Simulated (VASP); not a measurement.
Output of a VASP run:

File OSZICAR:
```
       N       E                     dE             d eps       ncg     rms          rms(c)
DAV:   1     0.214258113932E+03    0.21426E+03   -0.10430E+04   432   0.113E+03
DAV:   2     0.726225724210E+01   -0.20700E+03   -0.20101E+03   520   0.308E+02
DAV:   3    -0.964793157877E+01   -0.16910E+02   -0.16828E+02   558   0.971E+01
DAV:   4    -0.101890575731E+02   -0.54113E+00   -0.54024E+00   582   0.220E+01
DAV:   5    -0.101978065499E+02   -0.87490E-02   -0.87482E-02   550   0.223E+00    0.410E+00
DAV:   6    -0.100588676208E+02    0.13894E+00   -0.34409E-01   552   0.454E+00    0.273E+00
DAV:   7    -0.100490603810E+02    0.98072E-02   -0.13197E-01   524   0.201E+00    0.907E-01
DAV:   8    -0.100474228858E+02    0.16375E-02   -0.19608E-02   482   0.129E+00    0.207E-01
DAV:   9    -0.100474227186E+02    0.16721E-06   -0.18387E-03   468   0.340E-01    0.626E-02
DAV:  10    -0.100474262013E+02   -0.34827E-05   -0.15737E-04   522   0.105E-01    0.232E-02
DAV:  11    -0.100474299643E+02   -0.37630E-05   -0.21375E-05   562   0.279E-02    0.704E-03
DAV:  12    -0.100474288445E+02    0.11197E-05   -0.74925E-06   470   0.210E-02    0.234E-03
DAV:  13    -0.100474288853E+02   -0.40754E-07   -0.42759E-07   234   0.483E-03
   1 F= -.10047429E+02 E0= -.10047429E+02  d E =-.100474E+02
```

### OUTCAR
```
------------------------ aborting loop because EDIFF is reached ----------------------------------------
  FORCE on cell =-STRESS in cart. coord.  units (eV):
  Direction    XX          YY          ZZ          XY          YZ          ZX
  --------------------------------------------------------------------------------------
  Total        0.0360758      0.0360758     -0.0412923      0.0000000      0.0000000      0.0000000
  in kB        0.4918686      0.4918686     -0.5629927      0.0000000      0.0000000      0.0000000
  external PRESSURE =       0.1402482 kB  Pullay stress =       0.0000000 kB
  volume of cell :      117.51
      direct lattice vectors                 reciprocal lattice vectors
     2.230874120 -3.863987470  0.000000000     0.224127393 -0.129400006  0.000000000
     2.230874120  3.863987470  0.000000000     0.224127393  0.129400006  0.000000000
     0.000000000  0.000000000  6.816107524     0.000000000  0.000000000  0.146711301
  FREE ENERGIE OF THE ION-ELECTRON SYSTEM (eV)
  ---------------------------------------------------
  free  energy   TOTEN  =       -10.0474288853 eV

  energy  without entropy=      -10.0474288853  energy(sigma->0) =      -10.04742889

 reached required accuracy - stopping structural energy minimisation
```
(Selected blocks of OUTCAR.)

### POSCAR
```
PbI2
1
    2.2308741204    -3.8639874704    -0.0000000000
    2.2308741204     3.8639874704     0.0000000000
    0.0000000000     0.0000000000     6.8161075240
Pb I
1 2
Direct
  0.0000000000   0.0000000000   0.0000000000
  0.3333330000   0.6666670000   0.2744545260
  0.6666670000   0.3333330000   0.7255454740
```

**Question.** Write an INCAR and KPOINTS that could have produced this output.

**Answer.** Several could match; the one computed here: the input of the run itself, LDA (Ceperley-Alder, Perdew-Zunger), plane waves, VASP's LDA PAW potentials (set 64).

KPOINTS:
```
Automatic mesh
0
Gamma
5 5 3
0 0 0
```

INCAR:
```
ENCUT = 400
LWAVE = .FALSE.
ALGO = Normal   # blocked Davidson
ISMEAR = 0
EDIFF = 1E-6   # SCF stop (eV)
NSW = 60   # most ionic steps
PREC = Accurate
ISIF = 3   # ions, shape and volume
LCHARG = .FALSE.
NELM = 100   # most electronic steps
SIGMA = 0.05   # width (eV)
LASPH = .TRUE.
LMAXMIX = 4   # l cut-off of mixed one-centre charges
SYSTEM = PbI2
LREAL = .FALSE.
EDIFFG = -0.02   # ionic stop
IBRION = 2   # conjugate gradients
```

POTCAR, in this order: Pb_d I (LDA.64 set). Program: vasp_std.

The compound is PbI2 in the 1T layered structure. It was relaxed first, which changed the volume by -7 %. The start is the result of an earlier pass.
